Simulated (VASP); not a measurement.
VASP input:

POSCAR:
```
ICl3
1
    5.5209841264    -0.0587081158    -0.0418002848
    0.8561439425     5.7333192232    -0.0061442463
    1.5604682740     2.3768013177     7.8518083979
I Cl
2 6
Direct
  0.1815276659   0.0014594897   0.1854607176
  0.8184723341   0.9985405103   0.8145392824
  0.8711715597   0.7191457467   0.1353519343
  0.1288284403   0.2808542533   0.8646480657
  0.2088404079   0.7300373591   0.4613615454
  0.7911595921   0.2699626409   0.5386384546
  0.5412590030   0.7290311562   0.7966459677
  0.4587409970   0.2709688438   0.2033540323
```

### KPOINTS
```
Automatic mesh
0
Gamma
4 4 3
0 0 0
```

**INCAR**
```
SYSTEM = ICl3
PREC = Accurate
ENCUT = 400
EDIFF = 1E-6
NELM = 100
ALGO = Normal
LREAL = .FALSE.
LASPH = .TRUE.
ISMEAR = 0
SIGMA = 0.05
METAGGA = R2SCAN
LMIXTAU = .TRUE.
LMAXMIX = 4
LWAVE = .FALSE.
LCHARG = .FALSE.
IBRION = 2
ISIF = 3
NSW = 60
EDIFFG = -0.02
```

POTCAR, in this order: I Cl (PBE.64 set). Program: vasp_std.

Translate this r2SCAN calculation to the unnamed code.

One equivalent input (not run):
Unnamed-code input:
```yaml
crystal:
  lattice:
    - [5.5209841, -0.0587081, -0.0418003]
    - [0.8561439, 5.7333192, -0.0061442]
    - [1.5604683, 2.3768013, 7.8518084]
  atoms:
    - { symbol: I, position: [0.1815277, 0.0014595, 0.1854607] }
    - { symbol: I, position: [0.8184723, 0.9985405, 0.8145393] }
    - { symbol: Cl, position: [0.8711716, 0.7191457, 0.1353519] }
    - { symbol: Cl, position: [0.1288284, 0.2808543, 0.8646481] }
    - { symbol: Cl, position: [0.2088404, 0.7300374, 0.4613615] }
    - { symbol: Cl, position: [0.7911596, 0.2699626, 0.5386385] }
    - { symbol: Cl, position: [0.5412590, 0.7290312, 0.7966460] }
    - { symbol: Cl, position: [0.4587410, 0.2709688, 0.2033540] }
kpoints:
  mp_grid: { grid: [4, 4, 3] }
hamiltonian:
  xc: r2scan
  pseudopotentials: { kind: paw }
scf:
  occupations: { method: gaussian, width: 0.05 }
  max_iter: 100
relax:
  max_steps: 60
  f_tol: 0.02
  cell: {}
output: { forces: true, stress: true, eigenvalues: true }
```
What does not carry over: each code has its own PAW files, so the cut-off isn't converted (ENCUT is set for VASP's; basis.ecutwfc is left out, and the unnamed code then takes the one that its files recommend); the unnamed code stops its SCF on the density residual and VASP on the energy change (EDIFF).

The structure comes from a measured ICl3 entry of the Crystallography Open Database, whose conditions weren't checked. This run relaxes it. Symmetry was kept, so distortions that lower it aren't found. The start is the result of an earlier pass.
